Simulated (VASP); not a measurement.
Computed with r2SCAN meta-GGA, VASP's PBE PAW potentials (set 64) (plane waves; VASP 6.6.1).

A VASP calculation is set up with these files.

**INCAR**
```
SYSTEM = LaAlO3
PREC = Accurate; ENCUT = 520; LREAL = .FALSE.
LASPH = .TRUE.
EDIFF = 1E-7; NELM = 100; ALGO = Normal
LMAXMIX = 6; LMIXTAU = .TRUE.
ISMEAR = 0; SIGMA = 0.05
METAGGA = R2SCAN
ISIF = 2
LWAVE = .FALSE.; LCHARG = .FALSE.
```

File KPOINTS:
```
Automatic mesh
0
G
  6 6 6
0 0 0
```

**POSCAR**
```
LaAlO3
1
    3.8576172004     0.0000000000     0.0000000000
    0.0000000000     3.8576172004     0.0000000000
    0.0000000000     0.0000000000     3.8576172004
La Al O
1 1 3
Direct
  0.0000000000   0.0000000000   0.0000000000
  0.5000000000   0.5000000000   0.5000000000
  0.5000000000   0.0000000000   0.5000000000
  0.0000000000   0.5000000000   0.5000000000
  0.5000000000   0.5000000000   0.0000000000
```

POTCAR, in this order: La Al O (PBE.64 set). Program: vasp_std.

Estimate the energy per atom (σ→0), pressure, band gap (on the k-mesh).

```yaml
energy per atom (σ→0): -14.515 eV/atom
band gap (on the k-mesh): 3.89 eV
pressure: -10.96 GPa
```

File OSZICAR:
```
...
DAV:  15    -0.725742336217E+02    0.38124E-03   -0.51001E-04  1260   0.213E-01    0.368E-02
DAV:  16    -0.725746948153E+02   -0.46119E-03   -0.78382E-04  1072   0.265E-01    0.106E-02
DAV:  17    -0.725746985710E+02   -0.37557E-05   -0.32415E-05  1408   0.650E-02    0.981E-03
DAV:  18    -0.725747035738E+02   -0.50028E-05   -0.60416E-06  1280   0.181E-02    0.480E-03
DAV:  19    -0.725747065310E+02   -0.29572E-05   -0.27700E-06  1096   0.163E-02    0.232E-03
DAV:  20    -0.725747063028E+02    0.22820E-06   -0.30776E-06  1224   0.137E-02    0.222E-03
DAV:  21    -0.725747062715E+02    0.31291E-07   -0.14760E-07   664   0.406E-03
   1 F= -.72574706E+02 E0= -.72574706E+02  d E =-.126462E-16
```

The compound is LaAlO3 in the cubic perovskite structure, the ideal cubic form; the compound distorts at low or room temperature. This cell is one point of a volume scan, at 1.06 of the reference volume.
